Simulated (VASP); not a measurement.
VASP runs on Tm2SO2 (space group P-3m1) share one base input (PBEsol GGA, plane waves, VASP's PBE PAW potentials (set 64)) and change the settings named in each case.

### INCAR
```
ALGO  =  Normal
LASPH  =  T   # aspherical one-centre terms
LCHARG  =  F
NELM  =  100   # most electronic steps
EDIFF  =  1E-6
LORBIT  =  11
ISMEAR  =  -1
SYSTEM  =  Tm2SO2
GGA  =  PS
ISIF  =  2   # forces and stress, cell fixed
LWAVE  =  F
ISPIN  =  2   # spin-polarised
LMAXMIX  =  6
ENCUT  =  400   # plane-wave cut-off (eV)
PREC  =  Accurate
MAGMOM  =  2*2.0 3*0.0
LREAL  =  F   # projection in real space or not
SIGMA  =  0.1   # width (eV)
```

**POSCAR**
```
Tm2SO2
1
    3.6703860000     0.0000000000     0.0000000000
   -1.8351930000     3.1786470000     0.0000000000
    0.0000000000     0.0000000000     6.3964540000
Tm S O
2 1 2
Direct
  0.3333330000   0.6666670000   0.2818000000
  0.6666670000   0.3333330000   0.7182000000
  0.0000000000   0.0000000000   0.0000000000
  0.3333330000   0.6666670000   0.6290000000
  0.6666670000   0.3333330000   0.3710000000
```

### KPOINTS
```
Automatic
0
gamma
  7 7 4
0 0 0
```

POTCAR, in this order: Tm S O (PBE.64 set). Program: vasp_std.

```
change                                                                                                                                                                 E(σ→0) (eV/atom)  pressure (GPa)  largest force (eV/Å)  −TS (eV)
---------------------------------------------------------------------------------------------------------------------------------------------------------------------  ----------------  --------------  --------------------  --------
base run                                                                                                                                                                        -7.5639            2.15                 0.183   -0.4454
GGA_COMPAT = .FALSE., ISPIN removed, LNONCOLLINEAR = .TRUE., LSORBIT = .TRUE., MAGMOM = 0.0 0.0 2.0 0.0 0.0 2.0 0.0 0.0 0.0 0.0 0.0 0.0 0.0 0.0 0.0, program vasp_ncl           -8.0662               ?                     ?         ?
KPOINTS 4×4×2 Γ-centred mesh                                                                                                                                                    -7.5616            0.97                 0.172   -0.4477
LDAU = .TRUE., LDAUJ = 0 0 0, LDAUL = 3 -1 -1, LDAUTYPE = 2, LDAUU = 4.0 0 0 (not converged)                                                                                    -7.1168            1.71                 0.136   -0.2431
```

Fill in the missing entries.

- GGA_COMPAT = .FALSE., ISPIN removed, LNONCOLLINEAR = .TRUE., LSORBIT = .TRUE., MAGMOM = 0.0 0.0 2.0 0.0 0.0 2.0 0.0 0.0 0.0 0.0 0.0 0.0 0.0 0.0 0.0, program vasp_ncl, pressure (GPa): 2.32
- GGA_COMPAT = .FALSE., ISPIN removed, LNONCOLLINEAR = .TRUE., LSORBIT = .TRUE., MAGMOM = 0.0 0.0 2.0 0.0 0.0 2.0 0.0 0.0 0.0 0.0 0.0 0.0 0.0 0.0 0.0, program vasp_ncl, largest force (eV/Å): 0.170
- GGA_COMPAT = .FALSE., ISPIN removed, LNONCOLLINEAR = .TRUE., LSORBIT = .TRUE., MAGMOM = 0.0 0.0 2.0 0.0 0.0 2.0 0.0 0.0 0.0 0.0 0.0 0.0 0.0 0.0 0.0, program vasp_ncl, −TS (eV): -0.4194

Energies of different potentials or functionals have different zeros.  At 400 eV the pressure can carry a Pulay error.

Tm2SO2 is an insulator, but without a U these runs leave partly filled Tm 4f levels at the Fermi level, a false metal, hence the large −TS. All runs started from parallel Tm moments, and no other magnetic order was tried. The run with a U did not converge, so its row doesn't show what a U does. Going from the 4×4×2 to the 7×7×4 mesh moves the pressure by more than spin–orbit coupling does, so the small shift in pressure with spin–orbit coupling may not be converged.

Left out are runs that ran out of time, are held back, or changed the cell or the kind of run, fixed moments of cells without a moment, rows past the twelfth, gaps on odd meshes, pressures of charged cells and columns that move by less than the noise.

The structure comes from a measured Tm2SO2 entry of the Crystallography Open Database, whose conditions weren't checked. The cell was not relaxed at this level, forces remain on its atoms, its lattice was scaled by up to 2.5 %.
